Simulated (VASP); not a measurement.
Data:

```
CELL_PARAMETERS angstrom
      0.00000     1.99763     1.99763
      1.99763     0.00000     1.99763
      1.99763     1.99763     0.00000
ATOMIC_POSITIONS crystal
  Al 0.00000 0.00000 0.00000
```

Calculation: RPA correlation on PBE orbitals, VASP's PBE PAW potentials (set 64) (plane waves; VASP 6.6.1). Settings: PREC = Normal, 350 eV cut-off, 8×8×8 Γ-centred mesh, Fermi-Dirac smearing of 0.10 eV, potentials Al_GW.

The mesh is coarse, so the correlation energy is not converged in k-points.

Problem. The job: Al (fcc), 1 atom, RPA@PBE, RPA step (259 bands), 350 eV, 8×8×8 Γ-centred mesh. Roughly how much core time does it take on a busy server core?

Solution. About 5 core-minutes (one run on a shared machine, a rough figure). It had 29 irreducible k-points, 259 bands, up to 259 plane waves and 0 electronic steps.

The compound is Al in the fcc structure. This cell is one point of a volume scan, at 0.96 of the reference volume.
